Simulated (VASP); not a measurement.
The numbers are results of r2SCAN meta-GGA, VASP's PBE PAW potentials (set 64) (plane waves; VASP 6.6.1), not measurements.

Input for VASP

File POSCAR:
```
TiSe2
1.0
  3.5561054607   0.0000000000   0.0000000000
 -1.7780527303   3.0796777388   0.0000000000
  0.0000000000   0.0000000000   6.2968714291
Ti Se
1 2
direct
  0.0000000000   0.0000000000   0.0000000000
  0.3333330000   0.6666670000   0.2550000000
  0.6666670000   0.3333330000   0.7450000000
```

### INCAR
```
SYSTEM = TiSe2
PREC = Normal
ENCUT = 400
EDIFF = 1E-5
NELM = 100
ALGO = Normal
LREAL = .FALSE.
LASPH = .TRUE.
ISMEAR = 1
SIGMA = 0.1
METAGGA = R2SCAN
LMIXTAU = .TRUE.
LMAXMIX = 4
LWAVE = .FALSE.
LCHARG = .FALSE.
NELMIN = 4
IBRION = 2
ISIF = 2
NSW = 20
EDIFFG = -0.03
```

### KPOINTS
```
Automatic mesh
0
Gamma
13 13 7
0 0 0
```

POTCAR, in this order: Ti_sv Se (PBE.64 set). Program: vasp_std.

What VASP printed:

File OSZICAR:
```
       N       E                     dE             d eps       ncg     rms          rms(c)
DAV:   1     0.150026501188E+03    0.15003E+03   -0.10403E+04  4040   0.124E+03
DAV:   2    -0.363538096720E+02   -0.18638E+03   -0.18439E+03  4576   0.340E+02
DAV:   3    -0.534591712966E+02   -0.17105E+02   -0.16484E+02  6288   0.969E+01
DAV:   4    -0.539001234764E+02   -0.44095E+00   -0.44064E+00  5144   0.159E+01
DAV:   5    -0.539236189629E+02   -0.23495E-01   -0.23492E-01  6288   0.281E+00    0.128E+01
DAV:   6    -0.489578136474E+02    0.49658E+01   -0.49445E+01  5200   0.593E+01    0.104E+01
DAV:   7    -0.463797631011E+02    0.25781E+01   -0.29906E+01  5736   0.329E+01    0.507E+00
DAV:   8    -0.445564857687E+02    0.18233E+01   -0.44835E+00  5120   0.154E+01    0.176E+00
DAV:   9    -0.453022364140E+02   -0.74575E+00   -0.87989E-01  4040   0.720E+00    0.136E+00
DAV:  10    -0.453480109828E+02   -0.45775E-01   -0.21467E-01  4080   0.387E+00    0.515E-01
DAV:  11    -0.453935978997E+02   -0.45587E-01   -0.85727E-02  4120   0.296E+00    0.164E-01
DAV:  12    -0.454029269431E+02   -0.93290E-02   -0.12371E-02  4120   0.121E+00    0.624E-02
DAV:  13    -0.454044965220E+02   -0.15696E-02   -0.15905E-03  5016   0.425E-01    0.269E-02
DAV:  14    -0.454042811617E+02    0.21536E-03   -0.41162E-04  4800   0.241E-01    0.297E-02
DAV:  15    -0.454045501138E+02   -0.26895E-03   -0.24993E-04  4176   0.186E-01    0.776E-03
DAV:  16    -0.454045812635E+02   -0.31150E-04   -0.57860E-05  4624   0.811E-02    0.279E-03
DAV:  17    -0.454045905478E+02   -0.92844E-05   -0.50277E-06  2384   0.275E-02
   1 F= -.45404591E+02 E0= -.45404579E+02  d E =-.454046E+02
       N       E                     dE             d eps       ncg     rms          rms(c)
DAV:   1    -0.454437057185E+02   -0.39124E-01   -0.40169E+00  4032   0.973E+00    0.746E-01
DAV:   2    -0.454624974855E+02   -0.18792E-01   -0.15274E-01  4232   0.249E+00    0.431E-01
DAV:   3    -0.454673062384E+02   -0.48088E-02   -0.11216E-02  5824   0.874E-01    0.239E-01
DAV:   4    -0.454674412870E+02   -0.13505E-03   -0.23749E-03  4864   0.310E-01    0.193E-01
DAV:   5    -0.454675902521E+02   -0.14897E-03   -0.10736E-03  4832   0.254E-01    0.455E-02
DAV:   6    -0.454675681691E+02    0.22083E-04   -0.25873E-04  4424   0.143E-01    0.125E-02
DAV:   7    -0.454676207218E+02   -0.52553E-04   -0.13918E-04  4064   0.947E-02    0.149E-02
DAV:   8    -0.454676329396E+02   -0.12218E-04   -0.38243E-05  4064   0.516E-02    0.351E-03
DAV:   9    -0.454676399497E+02   -0.70102E-05   -0.73536E-06  2104   0.245E-02
   2 F= -.45467640E+02 E0= -.45467751E+02  d E =-.630494E-01
       N       E                     dE             d eps       ncg     rms          rms(c)
DAV:   1    -0.454687682844E+02   -0.11353E-02   -0.28400E+00  4032   0.820E+00    0.625E-01
DAV:   2    -0.454815053674E+02   -0.12737E-01   -0.11075E-01  4224   0.217E+00    0.389E-01
DAV:   3    -0.454851270984E+02   -0.36217E-02   -0.82215E-03  5736   0.772E-01    0.210E-01
DAV:   4    -0.454853033158E+02   -0.17622E-03   -0.16138E-03  4752   0.262E-01    0.165E-01
DAV:   5    -0.454854002266E+02   -0.96911E-04   -0.72417E-04  4856   0.212E-01    0.369E-02
DAV:   6    -0.454853832152E+02    0.17011E-04   -0.17763E-04  4240   0.121E-01    0.952E-03
DAV:   7    -0.454854247003E+02   -0.41485E-04   -0.91400E-05  4064   0.785E-02    0.116E-02
DAV:   8    -0.454854293321E+02   -0.46318E-05   -0.22041E-05  3528   0.399E-02
   3 F= -.45485429E+02 E0= -.45485496E+02  d E =-.808388E-01
```

### OUTCAR
```
------------------------ aborting loop because EDIFF is reached ----------------------------------------
  FORCE on cell =-STRESS in cart. coord.  units (eV):
  Direction    XX          YY          ZZ          XY          YZ          ZX
  --------------------------------------------------------------------------------------
  Total        0.0206381      0.0206381     -0.0931494      0.0000000     -0.0000000      0.0000000
  in kB        0.4794847      0.4794847     -2.1641421      0.0000000     -0.0000000      0.0000000
  external PRESSURE =      -0.4017242 kB  Pullay stress =       0.0000000 kB
  volume of cell :       68.96
      direct lattice vectors                 reciprocal lattice vectors
     3.556105461  0.000000000  0.000000000     0.281206508  0.162354650  0.000000000
    -1.778052730  3.079677739  0.000000000     0.000000000  0.324709299  0.000000000
     0.000000000  0.000000000  6.296871429     0.000000000  0.000000000  0.158809023
 POSITION                                       TOTAL-FORCE (eV/Angst)
 -----------------------------------------------------------------------------------
      0.00000      0.00000      0.00000        -0.000000      0.000000      0.000000
     -0.00000      2.05312      1.52258        -0.000000     -0.000000     -0.011958
      1.77805      1.02656      4.77430         0.000000      0.000000      0.011958
 -----------------------------------------------------------------------------------
    total drift:                               -0.000000     -0.000000      0.000000
  FREE ENERGIE OF THE ION-ELECTRON SYSTEM (eV)
  ---------------------------------------------------
  free  energy   TOTEN  =       -45.4854293321 eV

  energy  without entropy=      -45.4856301795  energy(sigma->0) =      -45.48549628

 reached required accuracy - stopping structural energy minimisation
```
(Selected blocks of OUTCAR.)

File CONTCAR:
```
TiSe2
   1.00000000000000
     3.5561054607000000    0.0000000000000000    0.0000000000000000
    -1.7780527303000000    3.0796777388000001    0.0000000000000000
     0.0000000000000000    0.0000000000000000    6.2968714291000003
  Ti              Se
     1     2
Direct
     0.0000000000000000    0.0000000000000000    0.0000000000000000
     0.3333330000000032    0.6666669999999968    0.2417986539233104
     0.6666669999999968    0.3333330000000032    0.7582013460766897
```

The compound is TiSe2 in the 1T layered structure. This run relaxes the ions in a fixed cell. Symmetry was kept, so distortions that lower it aren't found.
